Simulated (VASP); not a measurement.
NaSb:

```
Na Sb
1.0
     3.71874    0.00000    0.00000
     0.00000    6.28926    0.00000
     0.00000    0.00000    4.67969
Na Sb
2 2
Cartesian
  0.0000 5.6053 3.4483
  1.8594 0.6840 1.1084
  0.0000 1.4585 2.4014
  1.8594 4.8307 0.0615
```

The cell was built by a generator and needn't be a form met in nature.

```yaml
Program: VASP 6.6.1
Task: relaxation of cell and atoms
Functional: PBE
Potentials_or_basis: VASP PAW PBE potentials, release 64 (Na_pv, Sb)
Cutoff: 600 eV
k_mesh: 7 × 4 × 6
Occupations: gaussian, width 0.05 eV
Spin: no spin polarisation
```

At the start: pressure 20.8 GPa; volume 27.36 Å³/atom.

**Question.** How do energy, volume and symmetry change on relaxing?

**Answer.** Over 37 steps the energy falls by 1715.2 meV/atom and the volume is 28.26 Å³/atom (+3.3 %); space group Pmmn (No. 59, to 0.05 Å).

The path:
```tsv
step	energy change (eV)	largest force (eV/Å)	pressure (GPa)	volume (Å³)
1	0.0000	5.9568	20.84	109.45
2	-4.3220	0.7927	-1.46	175.95
3	-4.3231	0.9333	-1.07	170.90
4	-4.3249	0.8911	-1.18	172.32
5	-4.5274	0.9472	-1.31	166.39
6	-5.2256	1.0283	-1.73	149.05
7	-6.4530	0.6879	0.48	116.41
8	30.1786	3.1361	211.99	58.94
9	-6.4040	0.7864	0.98	115.37
10	-3.9661	1.1444	21.15	86.92
11	-6.4182	0.7660	1.66	112.67
12	-6.4080	0.6829	2.93	108.25
13	-6.5503	0.3689	2.08	108.97
14	-6.6246	0.2067	1.50	109.77
15	-6.7445	0.1952	0.02	113.31
16	-6.7771	0.1933	-0.72	115.70
17	-6.7802	0.1916	-0.97	116.64
18	-6.8093	0.1777	-0.53	114.37
19	-6.8295	0.1411	0.63	109.86
20	-6.8304	0.1495	0.40	110.64
21	-6.8411	0.1170	0.25	111.40
22	-6.8563	0.0125	-0.13	113.63
23	-6.8564	0.0260	-0.08	113.35
24	-6.8565	0.0205	-0.13	113.43
25	-6.8573	0.0426	0.10	112.75
26	-6.8574	0.0373	0.08	112.85
27	-6.8579	0.0414	-0.01	113.12
28	-6.8580	0.0425	-0.05	113.29
29	-6.8585	0.0358	0.00	113.21
30	-6.8591	0.0232	-0.02	113.08
31	-6.8595	0.0287	0.00	112.83
32	-6.8602	0.0236	0.04	112.76
33	-6.8604	0.0190	0.07	112.69
34	-6.8606	0.0116	-0.07	113.32
35	-6.8606	0.0143	-0.03	113.15
36	-6.8607	0.0019	0.07	113.01
37	-6.8607	0.0053	0.00	113.03
```

Final structure:
```
Na Sb
1.0
     3.18841    0.00000    0.00000
     0.00000    6.44992    0.00000
     0.00000    0.00000    5.49619
Na Sb
2 2
Direct
  0.00000 0.84332 0.62481
  0.50000 0.15668 0.12481
  0.00000 0.34868 0.62519
  0.50000 0.65132 0.12519
```

Run time: the PBE cell relaxation behind this (4 atoms in its input) needed 17 min of wall time on one MPI rank of Intel Xeon Platinum 8488C (Sapphire Rapids). Command: `mpirun -np 1 vasp_std > vasp.out`. The host was shared with other jobs, which can slow a run.
